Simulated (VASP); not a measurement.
Computed with PBE0 hybrid, VASP's PBE PAW potentials (set 64) (plane waves; VASP).

VASP ran on this input.

**INCAR**
```
SYSTEM = Li2S
PREC = Accurate; ENCUT = 400; LREAL = F
LASPH = T; ISYM = 3
EDIFF = 1E-6; NELM = 100; ALGO = Normal
ISMEAR = -1; SIGMA = 0.01
GGA = PE; LHFCALC = T; AEXX = 0.25
HFRCUT = -1; PRECFOCK = Fast
ISIF = 2
LWAVE = F; LCHARG = F
```

File KPOINTS:
```
Automatic mesh
0
Gamma
8 8 8
0 0 0
```

**POSCAR**
```
Li2S
1
    0.0000000000     2.8938580000     2.8938580000
    2.8938580000     0.0000000000     2.8938580000
    2.8938580000     2.8938580000     0.0000000000
Li S
2 1
Direct
  0.7500000000   0.7500000000   0.7500000000
  0.2500000000   0.2500000000   0.2500000000
  0.0000000000   0.0000000000   0.0000000000
```

POTCAR, in this order: Li_sv S (PBE.64 set). Program: vasp_std.

What VASP printed:

OSZICAR:
```
       N       E                     dE             d eps       ncg     rms          rms(c)
DAV:   1    -0.124608169518E+03   -0.12461E+03   -0.49172E+03   580   0.976E+02
DAV:   2    -0.164975028233E+03   -0.40367E+02   -0.38743E+02   700   0.178E+02
DAV:   3    -0.171024430527E+03   -0.60494E+01   -0.60348E+01  1052   0.543E+01
DAV:   4    -0.171228591208E+03   -0.20416E+00   -0.20401E+00   832   0.119E+01
DAV:   5    -0.149037710456E+02    0.15632E+03   -0.14866E+00   618   0.964E+00    0.418E+00
DAV:   6    -0.144382891206E+02    0.46548E+00   -0.13478E+00   630   0.614E+00    0.391E+00
DAV:   7    -0.144523570893E+02   -0.14068E-01   -0.36136E-01   702   0.331E+00    0.318E+00
DAV:   8    -0.144612428320E+02   -0.88857E-02   -0.37598E-02   848   0.119E+00    0.205E+00
DAV:   9    -0.144600385605E+02    0.12043E-02   -0.28912E-03   782   0.444E-01    0.988E-01
DAV:  10    -0.144603433862E+02   -0.30483E-03   -0.16890E-03   694   0.275E-01    0.409E-01
DAV:  11    -0.144609111028E+02   -0.56772E-03   -0.43955E-04   752   0.155E-01    0.167E-01
DAV:  12    -0.144612646897E+02   -0.35359E-03   -0.11038E-04   706   0.883E-02    0.933E-02
DAV:  13    -0.144614719896E+02   -0.20730E-03   -0.62497E-05   718   0.602E-02    0.645E-02
DAV:  14    -0.144615912482E+02   -0.11926E-03   -0.36241E-05   698   0.422E-02    0.483E-02
DAV:  15    -0.144616568894E+02   -0.65641E-04   -0.18412E-05   718   0.291E-02    0.373E-02
DAV:  16    -0.144616917530E+02   -0.34864E-04   -0.90768E-06   668   0.200E-02    0.280E-02
DAV:  17    -0.144617099075E+02   -0.18154E-04   -0.46572E-06   700   0.139E-02    0.208E-02
DAV:  18    -0.144617192510E+02   -0.93435E-05   -0.23970E-06   644   0.979E-03    0.149E-02
DAV:  19    -0.144617240234E+02   -0.47725E-05   -0.12458E-06   644   0.692E-03    0.106E-02
DAV:  20    -0.144617264453E+02   -0.24218E-05   -0.64152E-07   594   0.488E-03    0.736E-03
DAV:  21    -0.144617276667E+02   -0.12214E-05   -0.32916E-07   548   0.345E-03    0.508E-03
DAV:  22    -0.144617282784E+02   -0.61171E-06   -0.16785E-07   526   0.244E-03
   1 F= -.14461728E+02 E0= -.14461728E+02  d E =-.215190E-13
```

**OUTCAR**
```
------------------------ aborting loop because EDIFF is reached ----------------------------------------
  FORCE on cell =-STRESS in cart. coord.  units (eV):
  Direction    XX          YY          ZZ          XY          YZ          ZX
  --------------------------------------------------------------------------------------
  Total       -1.2505515     -1.2505515     -1.2505515     -0.0000000     -0.0000000     -0.0000000
  in kB      -41.3381020    -41.3381020    -41.3381020     -0.0000000     -0.0000000     -0.0000000
  external PRESSURE =     -41.3381020 kB  Pullay stress =       0.0000000 kB
  volume of cell :       48.47
      direct lattice vectors                 reciprocal lattice vectors
     0.000000000  2.893858000  2.893858000    -0.172779729  0.172779729  0.172779729
     2.893858000  0.000000000  2.893858000     0.172779729 -0.172779729  0.172779729
     2.893858000  2.893858000  0.000000000     0.172779729  0.172779729 -0.172779729
 POSITION                                       TOTAL-FORCE (eV/Angst)
 -----------------------------------------------------------------------------------
      4.34079      4.34079      4.34079        -0.000000     -0.000000     -0.000000
      1.44693      1.44693      1.44693         0.000000      0.000000      0.000000
      0.00000      0.00000      0.00000         0.000000     -0.000000     -0.000000
 -----------------------------------------------------------------------------------
    total drift:                                0.000000      0.000000      0.000000
  FREE ENERGIE OF THE ION-ELECTRON SYSTEM (eV)
  ---------------------------------------------------
  free  energy   TOTEN  =       -14.4617282784 eV

  energy  without entropy=      -14.4617282784  energy(sigma->0) =      -14.46172828

  exchange ACFDT corr.  =         0.00000000  see jH, gK, PRB 81, 115126
```
(Selected blocks of OUTCAR.)

At this cut-off the stress carries a Pulay error, which pulls relaxed volumes low.

The structure comes from a computed database's Li2S entry; how it stands against other phases isn't given here. The cell was not relaxed at this level. The run is one of a series of settings (KPOINTS 8×8×8 Γ-centred mesh against the base run), some of them coarse on purpose.
